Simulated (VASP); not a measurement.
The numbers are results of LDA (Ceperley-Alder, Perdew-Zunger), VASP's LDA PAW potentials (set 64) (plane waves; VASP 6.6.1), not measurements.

Input for VASP

**INCAR**
```
! general
SYSTEM  = InAs
PREC    = Accurate
ENCUT   = 400
LREAL   = .FALSE.
LASPH   = .TRUE.

! electronic loop
EDIFF   = 1E-7
NELM    = 100
ALGO    = Normal
LMAXMIX = 4

! smearing
ISMEAR  = 0
SIGMA   = 0.05

! ions
ISIF    = 2

! output
LWAVE   = .TRUE.
LCHARG  = .FALSE.
LORBIT  = 11
```

KPOINTS_OPT:
```
k-points along high-symmetry lines
16
Line-mode
Reciprocal
  0.000000   0.000000   0.000000 ! GAMMA
 -0.500000  -0.500000   0.000000 ! X

 -0.500000  -0.500000   0.000000 ! X
 -0.375000  -0.375000   0.250000 ! U

 -0.375000   0.000000   0.375000 ! K
  0.000000   0.000000   0.000000 ! GAMMA

  0.000000   0.000000   0.000000 ! GAMMA
  0.000000   0.000000   0.500000 ! L

  0.000000   0.000000   0.500000 ! L
 -0.500000  -0.250000   0.250000 ! W

 -0.500000  -0.250000   0.250000 ! W
 -0.500000  -0.500000   0.000000 ! X
```

**POSCAR**
```
InAs
1
    0.0000000000     2.9226470750     2.9226470750
    2.9226470750     0.0000000000     2.9226470750
    2.9226470750     2.9226470750     0.0000000000
In As
1 1
Direct
  0.0000000000   0.0000000000   0.0000000000
  0.2500000000   0.2500000000   0.2500000000
```

KPOINTS:
```
Automatic mesh
0
gamma
 12 12 12
0 0 0
```

POTCAR, in this order: In_d As (LDA.64 set). Program: vasp_std.

The resulting files:

OSZICAR:
```
       N       E                     dE             d eps       ncg     rms          rms(c)
DAV:   1     0.103926659866E+03    0.10393E+03   -0.74711E+03  1877   0.128E+03
DAV:   2    -0.199958117364E+01   -0.10593E+03   -0.10276E+03  1942   0.298E+02
DAV:   3    -0.911346669621E+01   -0.71139E+01   -0.70726E+01  2422   0.860E+01
DAV:   4    -0.928359437405E+01   -0.17013E+00   -0.17005E+00  2190   0.150E+01
DAV:   5    -0.929047119557E+01   -0.68768E-02   -0.68766E-02  2684   0.255E+00    0.559E+00
DAV:   6    -0.898300044215E+01    0.30747E+00   -0.46203E-01  2765   0.143E+01    0.310E+00
DAV:   7    -0.893312651007E+01    0.49874E-01   -0.17119E-01  2613   0.447E+00    0.682E-01
DAV:   8    -0.892963901219E+01    0.34875E-02   -0.16238E-02  2399   0.191E+00    0.339E-01
DAV:   9    -0.892941258414E+01    0.22643E-03   -0.11136E-03  2268   0.374E-01    0.179E-01
DAV:  10    -0.892942970607E+01   -0.17122E-04   -0.15213E-04  2953   0.243E-01    0.922E-02
DAV:  11    -0.892943349364E+01   -0.37876E-05   -0.62192E-05  2855   0.178E-01    0.791E-02
DAV:  12    -0.892942879935E+01    0.46943E-05   -0.10987E-05  2330   0.500E-02    0.115E-02
DAV:  13    -0.892942886295E+01   -0.63608E-07   -0.13890E-06  2147   0.777E-03    0.604E-03
DAV:  14    -0.892942885766E+01    0.52935E-08   -0.47083E-08  1121   0.375E-03
   1 F= -.89294289E+01 E0= -.89294234E+01  d E =-.109809E-04
       N       E                     dE             ncg
       N       E                     dE             ncg
```

OUTCAR:
```
------------------------ aborting loop because EDIFF is reached ----------------------------------------
  FORCE on cell =-STRESS in cart. coord.  units (eV):
  Direction    XX          YY          ZZ          XY          YZ          ZX
  --------------------------------------------------------------------------------------
  Total        2.1892857      2.1892857      2.1892857      0.0000000      0.0000000      0.0000000
  in kB       70.2512253     70.2512253     70.2512253      0.0000000      0.0000000      0.0000000
  external PRESSURE =      70.2512253 kB  Pullay stress =       0.0000000 kB
  volume of cell :       49.93
      direct lattice vectors                 reciprocal lattice vectors
     0.000000000  2.922647075  2.922647075    -0.171077789  0.171077789  0.171077789
     2.922647075  0.000000000  2.922647075     0.171077789 -0.171077789  0.171077789
     2.922647075  2.922647075  0.000000000     0.171077789  0.171077789 -0.171077789
  FREE ENERGIE OF THE ION-ELECTRON SYSTEM (eV)
  ---------------------------------------------------
  free  energy   TOTEN  =        -8.9294288577 eV

  energy  without entropy=       -8.9294178768  energy(sigma->0) =       -8.92942337

 total charge

# of ion       s       p       d       tot
------------------------------------------
    1        0.868   0.851   9.901  11.620
    2        1.221   1.640   0.029   2.890
--------------------------------------------------
tot          2.089   2.491   9.930  14.511
```
(Selected blocks of OUTCAR.)

The compound is InAs in the zinc blende structure. This cell is one point of a volume scan, at 0.91 of the reference volume.
